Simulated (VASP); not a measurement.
These are PBE GGA, VASP's PBE PAW potentials (set 64) (plane waves; VASP) values and carry that method's errors.

A VASP calculation is set up with these files.

### KPOINTS
```
Automatic mesh
0
Gamma
16 16 16
0 0 0
```

### POSCAR
```
Mo
1
   -1.5937660000     1.5980120000     1.5751330000
    1.5937660000    -1.5980120000     1.5751330000
    1.5937660000     1.5980120000    -1.5751330000
Mo
1
Direct
  0.0000000000   0.0000000000   0.0000000000
```

### INCAR
```
SYSTEM = Mo
PREC = Accurate
ENCUT = 400
EDIFF = 1E-6
NELM = 100
ALGO = Normal
LREAL = .FALSE.
LASPH = .TRUE.
ISMEAR = 1
SIGMA = 0.1
GGA = PE
LMAXMIX = 4
LWAVE = .FALSE.
LCHARG = .FALSE.
ISIF = 2
```

POTCAR, in this order: Mo_sv (PBE.64 set). Program: vasp_std.

The run wrote:

**OSZICAR**
```
       N       E                     dE             d eps       ncg     rms          rms(c)
DAV:   1     0.715545863125E+02    0.71555E+02   -0.72579E+03 13908   0.108E+03
DAV:   2    -0.105919882467E+02   -0.82147E+02   -0.79280E+02 15000   0.299E+02
DAV:   3    -0.116142727997E+02   -0.10223E+01   -0.10135E+01 15847   0.331E+01
DAV:   4    -0.116169751549E+02   -0.27024E-02   -0.27021E-02 15099   0.196E+00
DAV:   5    -0.116169876564E+02   -0.12501E-04   -0.12502E-04 15827   0.131E-01    0.138E+01
DAV:   6    -0.110157498088E+02    0.60124E+00   -0.10863E+00 14952   0.125E+01    0.358E+00
DAV:   7    -0.109376229266E+02    0.78127E-01   -0.20853E-01 16282   0.510E+00    0.999E-01
DAV:   8    -0.109338278722E+02    0.37951E-02   -0.42353E-03 14295   0.923E-01    0.179E-01
DAV:   9    -0.109338600126E+02   -0.32140E-04   -0.17006E-04 16098   0.168E-01    0.685E-02
DAV:  10    -0.109338673428E+02   -0.73302E-05   -0.11637E-05 14649   0.441E-02    0.621E-03
DAV:  11    -0.109338674476E+02   -0.10485E-06   -0.40542E-07  9876   0.716E-03
   1 F= -.10933867E+02 E0= -.10933993E+02  d E =0.375975E-03
```

File OUTCAR:
```
------------------------ aborting loop because EDIFF is reached ----------------------------------------
  FORCE on cell =-STRESS in cart. coord.  units (eV):
  Direction    XX          YY          ZZ          XY          YZ          ZX
  --------------------------------------------------------------------------------------
  Total       -0.5652477     -0.6519411     -0.1803525      0.0000000      0.0000000     -0.0000000
  in kB      -56.4374722    -65.0934258    -18.0073936      0.0000000      0.0000000     -0.0000000
  external PRESSURE =     -46.5127638 kB  Pullay stress =       0.0000000 kB
  volume of cell :       16.05
      direct lattice vectors                 reciprocal lattice vectors
    -1.593766000  1.598012000  1.575133000     0.000000000  0.312888764  0.317433512
     1.593766000 -1.598012000  1.575133000     0.313722341  0.000000000  0.317433512
     1.593766000  1.598012000 -1.575133000     0.313722341  0.312888764  0.000000000
 POSITION                                       TOTAL-FORCE (eV/Angst)
 -----------------------------------------------------------------------------------
      0.00000      0.00000      0.00000         0.000000      0.000000      0.000000
 -----------------------------------------------------------------------------------
    total drift:                                0.000000      0.000000      0.000000
  FREE ENERGIE OF THE ION-ELECTRON SYSTEM (eV)
  ---------------------------------------------------
  free  energy   TOTEN  =       -10.9338674476 eV

  energy  without entropy=      -10.9342434227  energy(sigma->0) =      -10.93399277
```
(Selected blocks of OUTCAR.)

OUTCAR:
```
 val. band max:       12.1672960192   @ k =   0.0000   0.3750  -0.0000

 cond. band min:      12.1797222027   @ k =   0.1875  -0.0625   0.0625


 Fermi energy:        12.1741359804

 k-point     1 :       0.0000    0.0000    0.0000
  band No.  band energies     occupation
      1     -49.0898      2.00000
      2     -22.4200      2.00000
      3     -22.4194      2.00000
      4     -22.4156      2.00000
      5       5.0293      2.00000
      6      10.7709      2.00000
      7      10.9025      2.00000
      8      10.9313      2.00000
      9      13.6979     -0.00000
     10      13.8894     -0.00000
     11      26.8637      0.00000

 k-point     2 :       0.0625    0.0000   -0.0000
  band No.  band energies     occupation
      1     -49.0809      2.00000
      2     -22.4697      2.00000
      3     -22.4357      2.00000
      4     -22.4179      2.00000
      5       5.1980      2.00000
      6      10.7349      2.00000
      7      10.8855      2.00000
      8      11.0294      2.00000
      9      13.6351     -0.00000
     10      13.8203     -0.00000
     11      27.0607      0.00000

 k-point     3 :       0.1250    0.0000   -0.0000
  band No.  band energies     occupation
      1     -49.0554      2.00000
      2     -22.6163      2.00000
      3     -22.4816      2.00000
      4     -22.4191      2.00000
      5       5.6740      2.00000
      6      10.4932      2.00000
      7      10.8084      2.00000
      8      11.4754      2.00000
      9      13.4016     -0.00000
     10      13.7987     -0.00000
     11      27.3764      0.00000

 k-point     4 :       0.1875    0.0000   -0.0000
  band No.  band energies     occupation
      1     -49.0171      2.00000
      2     -22.8326      2.00000
      3     -22.5499      2.00000
      4     -22.4209      2.00000
      5       6.3496      2.00000
      6      10.1370      2.00000
      7      10.6657      2.00000
      8      12.2152      0.36554
      9      13.2511     -0.00000
...
```

The compound is Mo in the bcc structure. The cell was not relaxed at this level and is strained from cubic to body-centred orthorhombic; its one atom stays on its lattice site. Mo is a metal: the "val. band max" and "cond. band min" in the output are only the mesh's nearest levels on either side of the Fermi energy, not the edges of a gap. The run is one of a series of settings (KPOINTS 16×16×16 Γ-centred mesh against the base run), some of them coarse on purpose.
